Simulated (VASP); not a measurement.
Method: PBE GGA, VASP's PBE PAW potentials (set 64) (plane waves; VASP).

A VASP calculation is set up with these files.

File POSCAR:
```
CaGa35N36
1
    4.8683178924    -8.4321738171     0.0000000000
    4.8683178924     8.4321738171     0.0000000000
    0.0000000000     0.0000000000    10.5562839808
Ga N Ca
35 36 1
Direct
  0.2222220000   0.1111110000   0.2500000000
  0.1111110000   0.2222220000   0.0000000000
  0.2222220000   0.1111110000   0.7500000000
  0.1075820000   0.2211740000   0.4992540000
  0.2161800000   0.4414330000   0.2457970000
  0.1111110000   0.5555560000   0.0000000000
  0.2260990000   0.4435850000   0.7485860000
  0.1102450000   0.5540330000   0.5045960000
  0.2222220000   0.7777780000   0.2500000000
  0.1111110000   0.8888890000   0.0000000000
  0.2222220000   0.7777780000   0.7500000000
  0.1111110000   0.8888890000   0.5000000000
  0.5555560000   0.1111110000   0.2500000000
  0.4444440000   0.2222220000   0.0000000000
  0.5555560000   0.1111110000   0.7500000000
  0.4461440000   0.2185300000   0.4976840000
  0.5575120000   0.4476160000   0.2539430000
  0.4444440000   0.5555560000   0.0000000000
  0.5498240000   0.4400290000   0.7534860000
  0.5602940000   0.7819460000   0.2489580000
  0.4444440000   0.8888890000   0.0000000000
  0.5493940000   0.7740510000   0.7528080000
  0.4446970000   0.8860930000   0.4977150000
  0.8888890000   0.1111110000   0.2500000000
  0.7777780000   0.2222220000   0.0000000000
  0.8888890000   0.1111110000   0.7500000000
  0.7777780000   0.2222220000   0.5000000000
  0.8888890000   0.4444440000   0.2500000000
  0.7777780000   0.5555560000   0.0000000000
  0.8888890000   0.4444440000   0.7500000000
  0.7758290000   0.5530480000   0.4974090000
  0.8888890000   0.7777780000   0.2500000000
  0.7777780000   0.8888890000   0.0000000000
  0.8888890000   0.7777780000   0.7500000000
  0.7772860000   0.8904000000   0.5000870000
  0.2222220000   0.1111110000   0.4385000000
  0.1111110000   0.2222220000   0.1885000000
  0.2222220000   0.1111110000   0.9385000000
  0.1111110000   0.2222220000   0.6885000000
  0.2230530000   0.4445900000   0.4340300000
  0.1111110000   0.5555560000   0.1885000000
  0.2222220000   0.4444440000   0.9385000000
  0.1111110000   0.5555560000   0.6885000000
  0.2222220000   0.7777780000   0.4385000000
  0.1111110000   0.8888890000   0.1885000000
  0.2222220000   0.7777780000   0.9385000000
  0.1111110000   0.8888890000   0.6885000000
  0.5555560000   0.1111110000   0.4385000000
  0.4444440000   0.2222220000   0.1885000000
  0.5555560000   0.1111110000   0.9385000000
  0.4444440000   0.2222220000   0.6885000000
  0.5519610000   0.4441200000   0.4357410000
  0.4444440000   0.5555560000   0.1885000000
  0.5555560000   0.4444440000   0.9385000000
  0.4470490000   0.5578830000   0.6904340000
  0.5553230000   0.7724720000   0.4391340000
  0.4444440000   0.8888890000   0.1885000000
  0.5555560000   0.7777780000   0.9385000000
  0.4444440000   0.8888890000   0.6885000000
  0.8888890000   0.1111110000   0.4385000000
  0.7777780000   0.2222220000   0.1885000000
  0.8888890000   0.1111110000   0.9385000000
  0.7777780000   0.2222220000   0.6885000000
  0.8888890000   0.4444440000   0.4385000000
  0.7777780000   0.5555560000   0.1885000000
  0.8888890000   0.4444440000   0.9385000000
  0.7777780000   0.5555560000   0.6885000000
  0.8888890000   0.7777780000   0.4385000000
  0.7777780000   0.8888890000   0.1885000000
  0.8888890000   0.7777780000   0.9385000000
  0.7777780000   0.8888890000   0.6885000000
  0.4397140000   0.5552520000   0.4992920000
```

File KPOINTS:
```
Automatic
0
gamma
 1 1 1
0 0 0
```

**INCAR**
```
NUPDOWN  =  1
ENCUT  =  400   ! plane-wave cut-off (eV)
SIGMA  =  0.05
LMAXMIX  =  4   ! l cut-off of mixed one-centre charges
LCHARG  =  F
LWAVE  =  F
ISMEAR  =  0   ! Gaussian
SYSTEM  =  CaGa35N36
NELECT  =  293.0
ISYM  =  0
ISIF  =  2   ! forces and stress, cell fixed
MAGMOM  =  72*0.0139
ISPIN  =  2
LREAL  =  Auto   ! projection in real space or not
NSW  =  60   ! most ionic steps
NELM  =  100
GGA  =  PE
LORBIT  =  10
LASPH  =  T
ALGO  =  Fast   ! Davidson, then RMM-DIIS
PREC  =  Normal
EDIFF  =  1E-5   ! SCF stop (eV)
NELMIN  =  4
IBRION  =  2
EDIFFG  =  -0.03   ! ionic stop
```

POTCAR, in this order: Ga N Ca_sv (PBE.64 set). Program: vasp_gam.

Output of the run:

OSZICAR:
```
...
RMM:   5    -0.436070333248E+03    0.61296E-05   -0.75640E-05   775   0.179E-02
   9 F= -.43607033E+03 E0= -.43604996E+03  d E =-.151147E-01  mag=     1.0000
       N       E                     dE             d eps       ncg     rms          rms(c)
DAV:   1    -0.436073414561E+03   -0.30752E-02   -0.15976E+00   736   0.321E+00    0.251E-01
RMM:   2    -0.436075604514E+03   -0.21900E-02   -0.28693E-02   738   0.387E-01    0.112E-01
RMM:   3    -0.436075898690E+03   -0.29418E-03   -0.47045E-03   847   0.145E-01    0.768E-02
RMM:   4    -0.436075873543E+03    0.25147E-04   -0.78993E-04   853   0.592E-02    0.843E-02
RMM:   5    -0.436075835521E+03    0.38022E-04   -0.25389E-04   903   0.319E-02    0.309E-02
RMM:   6    -0.436075837410E+03   -0.18886E-05   -0.10706E-04   840   0.189E-02    0.145E-02
RMM:   7    -0.436075839155E+03   -0.17455E-05   -0.25433E-05   504   0.929E-03
  10 F= -.43607584E+03 E0= -.43605492E+03  d E =-.550591E-02  mag=     1.0000
       N       E                     dE             d eps       ncg     rms          rms(c)
DAV:   1    -0.436075884713E+03   -0.47303E-04   -0.12609E-01   800   0.903E-01    0.717E-02
RMM:   2    -0.436076064489E+03   -0.17978E-03   -0.23110E-03   749   0.110E-01    0.323E-02
RMM:   3    -0.436076089791E+03   -0.25302E-04   -0.38627E-04   867   0.414E-02    0.219E-02
RMM:   4    -0.436076088117E+03    0.16745E-05   -0.68846E-05   730   0.172E-02
  11 F= -.43607609E+03 E0= -.43605506E+03  d E =-.575487E-02  mag=     1.0000
       N       E                     dE             d eps       ncg     rms          rms(c)
DAV:   1    -0.436077958302E+03   -0.18685E-02   -0.12557E+00   736   0.277E+00    0.216E-01
RMM:   2    -0.436079687390E+03   -0.17291E-02   -0.22495E-02   743   0.333E-01    0.990E-02
RMM:   3    -0.436079963932E+03   -0.27654E-03   -0.37773E-03   858   0.125E-01    0.687E-02
RMM:   4    -0.436079952203E+03    0.11728E-04   -0.58739E-04   882   0.492E-02    0.469E-02
RMM:   5    -0.436079939173E+03    0.13030E-04   -0.21725E-04   855   0.284E-02    0.289E-02
RMM:   6    -0.436079941526E+03   -0.23528E-05   -0.72479E-05   719   0.158E-02
  12 F= -.43607994E+03 E0= -.43605861E+03  d E =-.385341E-02  mag=     1.0000
       N       E                     dE             d eps       ncg     rms          rms(c)
DAV:   1    -0.436080034936E+03   -0.95762E-04   -0.52999E-02   848   0.568E-01    0.445E-02
RMM:   2    -0.436080114901E+03   -0.79966E-04   -0.98783E-04   763   0.693E-02    0.202E-02
RMM:   3    -0.436080129636E+03   -0.14735E-04   -0.17988E-04   781   0.266E-02    0.143E-02
RMM:   4    -0.436080130393E+03   -0.75698E-06   -0.31948E-05   539   0.108E-02
  13 F= -.43608013E+03 E0= -.43605873E+03  d E =-.404228E-02  mag=     1.0000
       N       E                     dE             d eps       ncg     rms          rms(c)
DAV:   1    -0.436080560512E+03   -0.43088E-03   -0.74457E-01   736   0.217E+00    0.180E-01
RMM:   2    -0.436081735223E+03   -0.11747E-02   -0.14866E-02   736   0.268E-01    0.118E-01
RMM:   3    -0.436081905615E+03   -0.17039E-03   -0.25219E-03   844   0.102E-01    0.636E-02
RMM:   4    -0.436081865513E+03    0.40102E-04   -0.35692E-04   864   0.401E-02    0.390E-02
RMM:   5    -0.436081845627E+03    0.19886E-04   -0.16773E-04   816   0.264E-02    0.251E-02
RMM:   6    -0.436081847085E+03   -0.14577E-05   -0.53741E-05   672   0.135E-02
  14 F= -.43608185E+03 E0= -.43606049E+03  d E =-.171669E-02  mag=     1.0000
       N       E                     dE             d eps       ncg     rms          rms(c)
DAV:   1    -0.436081847690E+03   -0.20624E-05   -0.26237E-05   664   0.992E-03    0.546E-03
RMM:   2    -0.436081848005E+03   -0.31472E-06   -0.45168E-06   435   0.481E-03    0.325E-03
RMM:   3    -0.436081848123E+03   -0.11848E-06   -0.12270E-06   279   0.232E-03    0.189E-03
RMM:   4    -0.436081848184E+03   -0.61464E-07   -0.59685E-07   211   0.190E-03
  15 F= -.43608185E+03 E0= -.43606050E+03  d E =-.171779E-02  mag=     1.0000
       N       E                     dE             d eps       ncg     rms          rms(c)
DAV:   1    -0.436081777114E+03    0.71009E-04   -0.46731E-01   736   0.162E+00    0.158E-01
RMM:   2    -0.436082591743E+03   -0.81463E-03   -0.10606E-02   738   0.216E-01    0.127E-01
RMM:   3    -0.436082706580E+03   -0.11484E-03   -0.17279E-03   849   0.830E-02    0.498E-02
RMM:   4    -0.436082693112E+03    0.13469E-04   -0.25893E-04   878   0.326E-02    0.311E-02
RMM:   5    -0.436082687953E+03    0.51592E-05   -0.78887E-05   800   0.181E-02
  16 F= -.43608269E+03 E0= -.43606118E+03  d E =-.839768E-03  mag=     1.0000
       N       E                     dE             d eps       ncg     rms          rms(c)
DAV:   1    -0.436082684928E+03    0.81841E-05   -0.10777E-03   872   0.793E-02    0.804E-03
RMM:   2    -0.436082687660E+03   -0.27324E-05   -0.32907E-05   502   0.122E-02    0.649E-03
RMM:   3    -0.436082687639E+03    0.21382E-07   -0.40972E-06   407   0.472E-03    0.350E-03
RMM:   4    -0.436082687730E+03   -0.91046E-07   -0.19588E-06   245   0.233E-03
  17 F= -.43608269E+03 E0= -.43606112E+03  d E =-.839545E-03  mag=     1.0000
       N       E                     dE             d eps       ncg     rms          rms(c)
DAV:   1    -0.436082664606E+03    0.23033E-04   -0.36198E-01   736   0.140E+00    0.127E-01
RMM:   2    -0.436083301633E+03   -0.63703E-03   -0.80660E-03   740   0.186E-01    0.873E-02
RMM:   3    -0.436083399361E+03   -0.97728E-04   -0.13258E-03   859   0.712E-02    0.445E-02
RMM:   4    -0.436083393207E+03    0.61547E-05   -0.17721E-04   842   0.275E-02    0.245E-02
RMM:   5    -0.436083389841E+03    0.33658E-05   -0.61769E-05   700   0.158E-02
  18 F= -.43608339E+03 E0= -.43606164E+03  d E =-.702111E-03  mag=     1.0000
       N       E                     dE             d eps       ncg     rms          rms(c)
DAV:   1    -0.436083385832E+03    0.73750E-05   -0.12625E-02   832   0.261E-01    0.266E-02
RMM:   2    -0.436083409018E+03   -0.23187E-04   -0.29460E-04   764   0.358E-02    0.188E-02
RMM:   3    -0.436083414035E+03   -0.50167E-05   -0.59399E-05   592   0.145E-02    0.895E-03
RMM:   4    -0.436083414390E+03   -0.35523E-06   -0.10831E-05   459   0.631E-03
  19 F= -.43608341E+03 E0= -.43606159E+03  d E =-.726661E-03  mag=     1.0000
       N       E                     dE             d eps       ncg     rms          rms(c)
DAV:   1    -0.436083353252E+03    0.60783E-04   -0.26402E-01   736   0.116E+00    0.101E-01
RMM:   2    -0.436083806087E+03   -0.45283E-03   -0.55874E-03   743   0.152E-01    0.555E-02
RMM:   3    -0.436083888209E+03   -0.82122E-04   -0.10207E-03   872   0.586E-02    0.419E-02
RMM:   4    -0.436083885850E+03    0.23591E-05   -0.13736E-04   742   0.224E-02    0.225E-02
RMM:   5    -0.436083883961E+03    0.18889E-05   -0.48734E-05   592   0.129E-02
  20 F= -.43608388E+03 E0= -.43606212E+03  d E =-.469571E-03  mag=     1.0000
       N       E                     dE             d eps       ncg     rms          rms(c)
DAV:   1    -0.436083887530E+03   -0.16800E-05   -0.26643E-03   864   0.116E-01    0.133E-02
RMM:   2    -0.436083892799E+03   -0.52697E-05   -0.67946E-05   561   0.165E-02    0.763E-03
RMM:   3    -0.436083894047E+03   -0.12471E-05   -0.14616E-05   441   0.704E-03    0.503E-03
RMM:   4    -0.436083894180E+03   -0.13390E-06   -0.30004E-06   346   0.349E-03
  21 F= -.43608389E+03 E0= -.43606210E+03  d E =-.479790E-03  mag=     1.0000
       N       E                     dE             d eps       ncg     rms          rms(c)
DAV:   1    -0.436083972256E+03   -0.78209E-04   -0.18171E-01   736   0.996E-01    0.804E-02
RMM:   2    -0.436084254393E+03   -0.28214E-03   -0.35216E-03   744   0.125E-01    0.374E-02
RMM:   3    -0.436084301074E+03   -0.46681E-04   -0.61152E-04   866   0.469E-02    0.259E-02
RMM:   4    -0.436084301842E+03   -0.76804E-06   -0.94309E-05   688   0.182E-02
  22 F= -.43608430E+03 E0= -.43606250E+03  d E =-.407662E-03  mag=     1.0000
```

OUTCAR:
```
------------------------ aborting loop because EDIFF is reached ----------------------------------------
  FORCE on cell =-STRESS in cart. coord.  units (eV):
  Direction    XX          YY          ZZ          XY          YZ          ZX
  --------------------------------------------------------------------------------------
  Total      -13.2312857    -12.9500052    -23.5395647     -0.0123562     -0.0428881      0.0173267
  in kB      -24.4598106    -23.9398258    -43.5160503     -0.0228422     -0.0792844      0.0320307
  external PRESSURE =     -30.6385623 kB  Pullay stress =       0.0000000 kB
  volume of cell :      866.68
      direct lattice vectors                 reciprocal lattice vectors
     4.868317892 -8.432173817  0.000000000     0.102704879 -0.059296690  0.000000000
     4.868317892  8.432173817  0.000000000     0.102704879  0.059296690  0.000000000
     0.000000000  0.000000000 10.556283981     0.000000000  0.000000000  0.094730305
  FREE ENERGIE OF THE ION-ELECTRON SYSTEM (eV)
  ---------------------------------------------------
  free  energy   TOTEN  =      -436.0843018425 eV

  energy  without entropy=     -436.0407051130  energy(sigma->0) =     -436.06250348

 total charge

# of ion       s       p       d       tot
------------------------------------------
    1        0.983   1.340   0.353   2.677
    2        0.987   1.357   0.361   2.705
    3        0.985   1.344   0.356   2.684
    4        0.995   1.385   0.367   2.747
    5        0.986   1.364   0.361   2.711
    6        0.987   1.357   0.361   2.705
    7        0.985   1.353   0.360   2.698
    8        0.995   1.385   0.367   2.747
    9        0.983   1.340   0.353   2.677
   10        0.984   1.339   0.354   2.677
   11        0.984   1.344   0.356   2.684
   12        0.986   1.334   0.352   2.671
   13        0.983   1.341   0.353   2.678
   14        0.987   1.357   0.361   2.705
   15        0.985   1.342   0.355   2.682
   16        0.995   1.385   0.367   2.747
   17        0.986   1.364   0.361   2.711
   18        0.975   1.298   0.337   2.610
   19        0.985   1.353   0.360   2.698
   20        0.986   1.365   0.361   2.712
   21        0.987   1.357   0.361   2.704
   22        0.985   1.353   0.360   2.698
   23        0.995   1.385   0.367   2.747
   24        0.983   1.341   0.354   2.678
   25        0.983   1.340   0.354   2.677
   26        0.985   1.342   0.355   2.682
   27        0.982   1.339   0.351   2.672
   28        0.983   1.341   0.353   2.677
   29        0.987   1.357   0.361   2.705
   30        0.985   1.342   0.355   2.682
   31        0.995   1.385   0.367   2.747
   32        0.983   1.341   0.353   2.677
   33        0.987   1.357   0.361   2.706
   34        0.984   1.343   0.355   2.683
   35        0.995   1.386   0.368   2.748
   36        1.233   2.433   0.000   3.666
   37        1.233   2.445   0.000   3.678
   38        1.230   2.445   0.000   3.676
   39        1.231   2.438   0.000   3.669
   40        1.250   2.424   0.000   3.674
   41        1.233   2.445   0.000   3.677
   42        1.234   2.439   0.000   3.673
   43        1.231   2.438   0.000   3.669
   44        1.233   2.433   0.000   3.665
   45        1.231   2.441   0.000   3.672
   46        1.230   2.445   0.000   3.676
   47        1.231   2.440   0.000   3.672
   48        1.243   2.427   0.000   3.670
   49        1.233   2.445   0.000   3.678
   50        1.231   2.445   0.000   3.676
   51        1.231   2.438   0.000   3.669
   52        1.250   2.426   0.000   3.676
   53        1.237   2.400   0.000   3.637
   54        1.234   2.440   0.000   3.673
   55        1.235   2.452   0.000   3.687
   56        1.250   2.425   0.000   3.675
   57        1.233   2.445   0.000   3.677
   58        1.234   2.440   0.000   3.674
   59        1.231   2.438   0.000   3.669
   60        1.243   2.426   0.000   3.669
   61        1.230   2.441   0.000   3.671
   62        1.231   2.445   0.000   3.676
   63        1.231   2.441   0.000   3.672
   64        1.243   2.426   0.000   3.669
   65        1.233   2.445   0.000   3.677
   66        1.231   2.445   0.000   3.676
   67        1.231   2.438   0.000   3.669
   68        1.233   2.433   0.000   3.666
   69        1.233   2.445   0.000   3.677
   70        1.230   2.445   0.000   3.675
   71        1.231   2.438   0.000   3.669
   72        2.068   5.881   0.377   8.325
--------------------------------------------------
tot         81.026 140.993  12.909 234.928

 magnetization (x)

# of ion       s       p       d       tot
------------------------------------------
    1       -0.000  -0.002   0.000  -0.001
    2        0.000  -0.001  -0.001  -0.002
    3        0.000   0.000  -0.002  -0.001
    4       -0.003  -0.002   0.009   0.005
    5       -0.003  -0.005   0.009   0.001
    6        0.000  -0.001  -0.001  -0.002
    7        0.001   0.001  -0.003  -0.001
    8       -0.003  -0.002   0.009   0.005
    9       -0.000  -0.002   0.000  -0.001
...
```
(Selected blocks of OUTCAR.)

CONTCAR:
```
CaGa35N36
   1.00000000000000
     4.8683178924000003   -8.4321738171000007    0.0000000000000000
     4.8683178924000003    8.4321738171000007    0.0000000000000000
     0.0000000000000000    0.0000000000000000   10.5562839808000000
  Ga              N               Ca
    35    36     1
Direct
     0.2217458642738666    0.1103817795298137    0.2496765830612904
     0.1097813523391352    0.2197392044394104    0.9993431339386801
     0.2218628043762165    0.1103403344750094    0.7498864810031637
     0.1074699852138523    0.2179960865064631    0.5019488368719929
     0.2147508850270964    0.4406385091759361    0.2452405958525322
     0.1097483985199761    0.5565531213310396    0.9992459249728658
     0.2214447545502617    0.4438625424298742    0.7550535563394648
     0.1073480877120879    0.5557245230729403    0.5018578574571118
     0.2219203836645592    0.7778226067500216    0.2496778418140407
     0.1110211682930272    0.8886526958415101    0.9996310104032009
     0.2219774739149155    0.7777501262723273    0.7497840319725162
     0.1109290563584141    0.8885771860636262    0.4995203096962114
     0.5555312947709010    0.1110298943612917    0.2495072129017169
     0.4431632565305971    0.2198091131019942    0.9994525376710516
     0.5559228592195413    0.1111404226146388    0.7502029832017850
     0.4439604935712318    0.2184229320889063    0.5018014255003660
     0.5586359292876381    0.4407117900798453    0.2456387066091632
     0.4443294267133804    0.5554710532418164    0.0006867590898960
     0.5553760532694710    0.4439136907995208    0.7550032362134563
     0.5589288423873806    0.7845415232035988    0.2455510027410819
     0.4433144664062000    0.8898423395470064    0.9994158029710659
     0.5556275252941834    0.7778119354273740    0.7550141781486637
     0.4440490442569750    0.8920767408671078    0.5018665258791462
     0.8886004936897030    0.1109112396768261    0.2495849450136775
     0.7776319517767527    0.2220886203961329    0.9998894382566363
     0.8883978741327295    0.1110072647141484    0.7502287281526522
     0.7775310913491734    0.2219770830090831    0.4996343873808127
     0.8885420179860686    0.4442226152048700    0.2495300103574375
     0.7796340852000623    0.5564473027140082    0.9994270016304422
     0.8883332714711186    0.4435237056419471    0.7501567644158748
     0.7808915229466261    0.5556480164271684    0.5018999943497151
     0.8892393037028282    0.7777767905189739    0.2497277612625124
     0.7798750681227229    0.8897866204095278    0.9994297094129820
     0.8891842793019638    0.7776216633971482    0.7498341368717698
     0.7812470793634814    0.8918268595877931    0.5019220471116449
     0.2223986195457996    0.1115277644346672    0.4386557670801858
     0.1095171058857901    0.2189960391460091    0.1864236600179883
     0.2216788992903630    0.1101417284747679    0.9374300067023754
     0.1110580314602529    0.2221105431211752    0.6894097221583936
     0.1884585396565858    0.4273592083477311    0.4291274961574418
     0.1095339067790538    0.5570637771565727    0.1863875183023910
     0.2201603730899185    0.4433351737350321    0.9434280645127475
     0.1110029985082529    0.5551516444978446    0.6893208391207560
     0.2225113857122689    0.7771983407010320    0.4386794061456207
     0.1109844597391396    0.8886651328917284    0.1885946578323597
     0.2218316828470277    0.7780208995694958    0.9373488275195687
     0.1110348081688745    0.8885980978197447    0.6874240457736570
     0.5560295046166358    0.1112696857250048    0.4376047642665464
     0.4425838907457316    0.2191443313578507    0.1865148678616878
     0.5560999122066418    0.1113197715688378    0.9377777164083148
     0.4443606109006152    0.2221767567534082    0.6893383439567661
     0.5712661463525750    0.4281602305655402    0.4294580411239691
     0.4440385832011965    0.5553437324357781    0.1940332872144897
     0.5561434076899361    0.4433294585757628    0.9434077506976604
     0.4441021720792827    0.5552116810307994    0.7088594767338690
     0.5717575146430383    0.8101078004891139    0.4293475632988225
     0.4427528626322351    0.8899791831582664    0.1865080579986336
     0.5564087853355042    0.7794148103860465    0.9433763931009985
     0.4445277975568692    0.8885153524656749    0.6893185131759278
     0.8882104952127345    0.1110983209459401    0.4376703485631597
     0.7776625289288932    0.2220809778466581    0.1884693462430460
     0.8883378213944374    0.1112268237781423    0.9377780826822597
     0.7775966094671263    0.2218907133018168    0.6874363245422126
     0.8880558931356473    0.4434981596564644    0.4376500388268509
     0.7802802967417427    0.5569975863346021    0.1865261526506395
     0.8882627694476797    0.4436149155102473    0.9377562794310211
     0.7772080329623730    0.5550543910255267    0.6894225406847693
     0.8880071723438692    0.7771716739778980    0.4387047261740046
     0.7805319132535605    0.8899067852574816    0.1865137821393703
     0.8895336131094275    0.7779585546706297    0.9374384500514568
     0.7773766372214240    0.8883853827803280    0.6894185068457692
     0.4433767731433447    0.5551376375876814    0.4921231754775849
```

At this cut-off the stress carries a Pulay error, which pulls relaxed volumes low. The cell is charged, with a uniform compensating background, so its total energy and pressure also depend on the arbitrary zero of the average potential: the printed pressure isn't that of the defect alone. The supercell is sampled at Γ alone, which is coarse: total energies, pressure and levels can be off, energies of defects by several tenths of an eV.

The cell is a supercell with a defect, built from GaN (wurtzite): Ca_Ga, charge +2. Ca on a Ga site is a single acceptor, filled at charge -1, so +2 leaves three holes in valence states, mostly of nitrogen. It isn't a usual charge state of this defect. NUPDOWN holds the total moment at 1 μB, and this run doesn't test whether another spin state is lower.
